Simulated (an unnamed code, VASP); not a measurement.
# Al2SnSe4S (1T-SnSSe under alpha-Al2Se3 ferroelectric layer, AA'): VASP beside the unnamed code, part 2 of 2

Aim: how closely do two programs agree when they are given the same cell, functional and k mesh? The structure shown is the start of the unnamed-code relaxation below; VASP solves that cell, so the two are compared at the walk's first step.

VASP 6.6.1 and the unnamed code.

So far: The starting structure; the unnamed code: relaxation, PBE with D3(BJ).

### 3. VASP: single point, PBE with D3(BJ), start cell

Level of this step: PBE with D3(BJ); plane waves and PAW (Se, Sn_d, S, Al) (VASP).

The same cell, functional, mesh and smearing now go to VASP, with its own data sets.

Lines of VASP's logs that name or quote its potential files are left out.

INCAR reads:

```
SYSTEM = Al2SnSe4S
PREC = Accurate
ENCUT = 400
EDIFF = 1E-06
NELM = 120
ISMEAR = -1
SIGMA = 0.05
LREAL = .FALSE.
ALGO = Normal
GGA = PE
IVDW = 12
NBANDS = 33
LORBIT = 11
LWAVE = .FALSE.
LCHARG = .FALSE.
ISIF = 2
LDIPOL = .TRUE.
IDIPOL = 3
DIPOL = 0.5 0.5 0.497
LVHAR = .TRUE.
LASPH = .TRUE.
GGA_COMPAT = .FALSE.
NELMDL = -8
KPAR = 2
```

POSCAR reads:

```
Al2SnSe4S
1.0
    3.7875000000      0.0000000000      0.0000000000
   -1.8937500000      3.2800710000      0.0000000000
    0.0000000000      0.0000000000     54.4099890000
Se Sn S Al
4 1 1 2
Direct
    0.6666666667      0.3333333333      0.3923911839
    0.3333333333      0.6666666667      0.4860848437
    0.0000000000      0.0000000000      0.5537192445
    0.3333333333      0.6666666667      0.6076088161
    0.0000000000      0.0000000000      0.4135903060
    0.3333333333      0.6666666667      0.4300289603
    0.0000000000      0.0000000000      0.5094259071
    0.6666666667      0.3333333333      0.5846350934
```

KPOINTS reads:

```
Automatic mesh
0
Gamma
12 12 1
0 0 0
```

PAW data sets: Se, Sn_d, S and Al (PBE family, release 64).

Run with:

```
mpirun -np 2 vasp_std
```

Numbers of over 12 decimals in the logs are rounded to 6 here.

The program printed:

```text
[banner, memory and clock lines left out]
running    2 mpi-ranks, on    1 nodes
 distrk:  each k-point on    1 cores,    2 groups
 distr:  one band on    1 cores,    1 groups

 POSCAR found type information on POSCAR SeSnS Al
 POSCAR found :  4 types and       8 ions
 LDA part: xc-table for (Slater+PW92), standard interpolation
|                                                                             |
|           W    W    AA    RRRRR   N    N  II  N    N   GGGG   !!!           |
|           W    W   A  A   R    R  NN   N  II  NN   N  G    G  !!!           |
|           W    W  A    A  R    R  N N  N  II  N N  N  G       !!!           |
|           W WW W  AAAAAA  RRRRR   N  N N  II  N  N N  G  GGG   !            |
|           WW  WW  A    A  R   R   N   NN  II  N   NN  G    G                |
|           W    W  A    A  R    R  N    N  II  N    N   GGGG   !!!           |
|                                                                             |
|     One of the lattice vectors is very long (>50 A), but AMIN is rather     |
|     large. This can spoil convergence since charge sloshing might occur     |
|     along the long lattice vector. If problems with convergence are         |
|     observed, try to decrease AMIN to a smaller value (e.g. 0.01).          |
|     Note: This warning only applies if the self-consistency cycle is        |
|     used.                                                                   |
|                                                                             |

 POSCAR, INCAR and KPOINTS ok, starting setup
 FFT: planning ... GRIDC
 FFT: planning ... GRID_SOFT
 FFT: planning ... GRID
 WAVECAR not read
 entering main loop
       N       E                     dE             d eps       ncg     rms          rms(c)
DAV:   1     0.361548379334E+03    0.36155E+03   -0.16111E+04  1438   0.920E+02
DAV:   2     0.210671648097E+02   -0.34048E+03   -0.33042E+03  1749   0.213E+02
DAV:   3    -0.303710355431E+02   -0.51438E+02   -0.50981E+02  1484   0.969E+01
DAV:   4    -0.326387551015E+02   -0.22677E+01   -0.22570E+01  1705   0.247E+01
DAV:   5    -0.327042614278E+02   -0.65506E-01   -0.65455E-01  1732   0.379E+00
DAV:   6    -0.327065228623E+02   -0.22614E-02   -0.22609E-02  1908   0.676E-01
DAV:   7    -0.327065642902E+02   -0.41428E-04   -0.41422E-04  1860   0.894E-02
DAV:   8    -0.327065655050E+02   -0.12148E-05   -0.12147E-05  1772   0.134E-02    0.129E+01
DAV:   9    -0.315669609845E+02    0.11396E+01   -0.15365E+00  1930   0.117E+01    0.855E+00
DAV:  10    -0.315117906376E+02    0.55170E-01   -0.22517E+00  1700   0.756E+00    0.164E+00
DAV:  11    -0.314410777103E+02    0.70713E-01   -0.41976E-01  1756   0.498E+00    0.813E-01
DAV:  12    -0.314373165873E+02    0.37611E-02   -0.72794E-02  1612   0.199E+00    0.318E-01
DAV:  13    -0.314381189967E+02   -0.80241E-03   -0.12521E-02  1587   0.725E-01    0.220E-01
DAV:  14    -0.314380225652E+02    0.96432E-04   -0.37359E-03  1595   0.443E-01    0.110E-01
[...]
DAV:  22    -0.314385943596E+02   -0.60360E-04   -0.22273E-06  1145   0.659E-03    0.142E-03
DAV:  23    -0.314386270733E+02   -0.32714E-04   -0.11920E-06  1145   0.463E-03    0.859E-04
DAV:  24    -0.314386379863E+02   -0.10913E-04   -0.19073E-07  1010   0.255E-03    0.521E-04
DAV:  25    -0.314386483024E+02   -0.10316E-04   -0.13700E-07   981   0.127E-03    0.311E-04
DAV:  26    -0.314386536857E+02   -0.53833E-05   -0.61257E-08   952   0.935E-04    0.279E-04
DAV:  27    -0.314386569357E+02   -0.32500E-05   -0.36742E-08   877   0.810E-04    0.142E-04
DAV:  28    -0.314386582775E+02   -0.13418E-05   -0.19109E-08   910   0.454E-04    0.112E-04
DAV:  29    -0.314386588772E+02   -0.59972E-06   -0.78996E-09   840   0.363E-04
   1 F= -.33770228E+02 E0= -.33768941E+02  d E =-.257458E-02
```

Parts of OUTCAR (step 3):

```text
ion  position               nearest neighbor table
   1  0.667  0.333  0.392-   5 2.47   5 2.47   5 2.47
   2  0.333  0.667  0.486-   7 2.53   7 2.53   7 2.53
   3  0.000  0.000  0.554-   7 2.41   8 2.76   8 2.76   8 2.76
   4  0.333  0.667  0.608-   8 2.52   8 2.52   8 2.52
   5  0.000  0.000  0.414-   6 2.36   6 2.36   6 2.36   1 2.47   1 2.47   1 2.47
   6  0.333  0.667  0.430-   5 2.36   5 2.36   5 2.36
   7  0.000  0.000  0.509-   3 2.41   2 2.53   2 2.53   2 2.53
   8  0.667  0.333  0.585-   4 2.52   4 2.52   4 2.52   3 2.76   3 2.76   3 2.76

  LATTYP: Found a hexagonal cell.
 ALAT       =     3.7875000000
 C/A-ratio  =    14.3656736634

 Subroutine GETGRP returns: Found  6 space group operations
 (whereof  6 operations were pure point group operations)

The static configuration has the point symmetry C_3v.

 Found     19 irreducible k-points:

   k-points           NKPTS =     19   k-points in BZ     NKDIM =     19   number of bands    NBANDS=     33

   dimension x,y,z NGX =    28 NGY =   28 NGZ =  360
   dimension x,y,z NGXF=    56 NGYF=   56 NGZF=  720

   ENCUT  =  400.0 eV  29.40 Ry    5.42 a.u.   6.18  6.18 88.73*2*pi/ulx,y,z

   NELECT =      50.0000    total number of electrons

 k-points in reciprocal lattice and weights: Automatic mesh
   0.00000000  0.00000000  0.00000000       0.007
   0.08333333 -0.00000000  0.00000000       0.042
   0.16666667  0.00000000  0.00000000       0.042
   0.25000000 -0.00000000  0.00000000       0.042
   0.33333333 -0.00000000  0.00000000       0.042
   0.41666667 -0.00000000  0.00000000       0.042
   0.50000000 -0.00000000  0.00000000       0.021
   0.08333333  0.08333333  0.00000000       0.042
   0.16666667  0.08333333  0.00000000       0.083
[...]
0.33333333  0.25000000  0.00000000       0.083
   0.33333333  0.33333333  0.00000000       0.014

 dipolmoment           0.000000      0.000000      0.093866 electrons x Angstroem

 average (electrostatic) potential at core
       1 -61.3216       2 -61.2076       3 -60.1451       4 -59.7951       5-110.8353
       6 -94.9140       7 -83.9672       8 -83.1602

 E-fermi :  -2.5792

 k-point     1 :       0.0000    0.0000    0.0000
  band No.  band energies     occupation
    ...
     22      -3.0702      1.99989
     23      -3.0702      1.99989
     24      -2.7617      1.94941
     25      -2.7617      1.94941
     26      -2.6433      1.56575
     27      -1.0760      0.00000
     28      -0.6904      0.00000
     29       0.1482      0.00000
     30       0.5108      0.00000
     31       0.5108      0.00000
    ...

 k-point     2 :       0.0833   -0.0000    0.0000
  band No.  band energies     occupation
    ...
     21      -3.7992      2.00000
     22      -3.5879      2.00000
     23      -3.2722      2.00000
     24      -3.0477      1.99983
     25      -2.7082      1.85914
     26      -2.1743      0.00061
     27      -0.7905      0.00000
     28      -0.4462      0.00000
     29       0.4204      0.00000
     30       0.5155      0.00000
    ...

 k-point     3 :       0.1667    0.0000    0.0000
  band No.  band energies     occupation
    ...
     21      -4.3203      2.00000
     22      -3.6888      2.00000
     23      -3.6329      2.00000
     24      -3.5644      2.00000
     25      -2.7323      1.91065
     26      -1.5730      0.00000
     27      -0.4707      0.00000
     28      -0.1366      0.00000
     29       0.6070      0.00000
     30       0.9134      0.00000
    ...

 Edisp (eV)   -2.33157

  Total      11.34811    11.34811     7.25419    -0.00000     0.00000     0.00000
  in kB      26.89798    26.89798    17.19432    -0.00000     0.00000     0.00000
  external pressure =       23.66 kB  Pullay stress =        0.00 kB

  energy-cutoff  :      400.00
  volume of cell :      675.95
      direct lattice vectors                 reciprocal lattice vectors
     3.787500000  0.000000000  0.000000000     0.264026403  0.152435725  0.000000000
    -1.893750000  3.280071000  0.000000000     0.000000000  0.304871449  0.000000000
     0.000000000  0.000000000 54.409989000     0.000000000  0.000000000  0.018378978

 POSITION                                       TOTAL-FORCE (eV/Angst)
 -----------------------------------------------------------------------------------
      1.89375      1.09336     21.35000         0.000000     -0.000000     -5.030687
     -0.00000      2.18671     26.44787         0.000000     -0.000000      1.680654
      0.00000      0.00000     30.12786         0.000000     -0.000000     -0.142049
     -0.00000      2.18671     33.05999         0.000000      0.000000     -0.445868
      0.00000      0.00000     22.50344        -0.000000     -0.000000      0.030095
     -0.00000      2.18671     23.39787        -0.000000      0.000000      4.242028
      0.00000      0.00000     27.71786         0.000000      0.000000      0.006044
      1.89375      1.09336     31.80999         0.000000     -0.000000     -0.340217
 -----------------------------------------------------------------------------------
    total drift:                                0.000000      0.000000      0.001038

  FREE ENERGIE OF THE ION-ELECTRON SYSTEM (eV)
  ---------------------------------------------------
  free  energy   TOTEN  =       -33.7702282456 eV

  energy  without entropy=      -33.7676536607  energy(sigma->0) =      -33.76894095

 vacuum level on the upper side and lower side of the slab         3.485         2.118

 total charge
# of ion       s       p       d       tot
------------------------------------------
    1        1.479   2.504   0.053   4.036
    2        1.473   2.367   0.028   3.867
    3        1.454   2.390   0.024   3.867
    4        1.462   2.380   0.026   3.868
    5        1.040   1.322  10.297  12.658
    6        1.363   2.500   0.000   3.862
    7        0.392   0.316   0.000   0.708
    8        0.361   0.299   0.000   0.660
--------------------------------------------------
tot          9.023  14.078  10.426  33.527

[... 3 further parts left out ...]
```

The gap is under twice the smearing width, so the edge states are partly filled and the run can't tell a small gap from a semimetal.

### 4. Side by side

Known differences besides the potentials themselves: the unnamed code cuts the interaction across the vacuum, VASP repeats the sheet with a dipole correction (LDIPOL); the data sets hold 90 valence electrons in the unnamed code (on its default PAW (the set named soft_2) files) and 50 in VASP; the cutoff is 420 eV in the unnamed code and 400 eV in VASP. Total energies have different zeros and are not compared.

Forces (eV/Å; atoms numbered as in POSCAR):

| atom | unnamed code x, y, z | VASP x, y, z |
| --- | --- | --- |
| Se1 | 0.000, 0.000, -5.013 | 0.000, 0.000, -5.031 |
| Se2 | 0.000, 0.000, 1.687 | 0.000, 0.000, 1.681 |
| Se3 | 0.000, 0.000, -0.145 | 0.000, 0.000, -0.142 |
| Se4 | 0.000, 0.000, -0.454 | 0.000, 0.000, -0.446 |
| Sn5 | 0.000, 0.000, 0.008 | 0.000, 0.000, 0.030 |
| S6 | 0.000, 0.000, 4.248 | 0.000, 0.000, 4.242 |
| Al7 | 0.000, 0.000, 0.007 | 0.000, 0.000, 0.006 |
| Al8 | 0.000, 0.000, -0.336 | 0.000, 0.000, -0.340 |

The forces differ by 6.3 meV/Å r.m.s., which is 0.5 % of the r.m.s. force of 1.391 eV/Å (both taken over all components). Where the cell holds vacuum, a pressure given here is an average over it and none of the material.

### 5. Outcome

```json
{
  "r.m.s. force difference (single point, PBE with D3(BJ), start cell)": "0.45 % of the r.m.s. force"
}
```

**Reading.** The r.m.s. force difference is 0.45 % of the r.m.s. force (single point, PBE with D3(BJ), start cell), within the 3 % picked in this series as the mark of a large difference. The data sets hold unlike numbers of valence electrons (90 in the unnamed code and 50 in VASP), so part of the differences may come from the potentials. How closely two codes agree says nothing of how well the functional describes the real material.

[Lines on the potential files, build, host, timing and source positions are cut from VASP's logs without a mark.]

[Logs are printed without paths, hosts, clocks, repeated set-up lines and the standing remarks that a program may print on its own settings, such as how far it seeks lower states.]

[Hosts, paths, dates, database ids (printed as entryN), source tags and the programs' standing remarks are cut or masked in the printed files.]

[VASP runs that did not converge can be left out without a line of their own.]
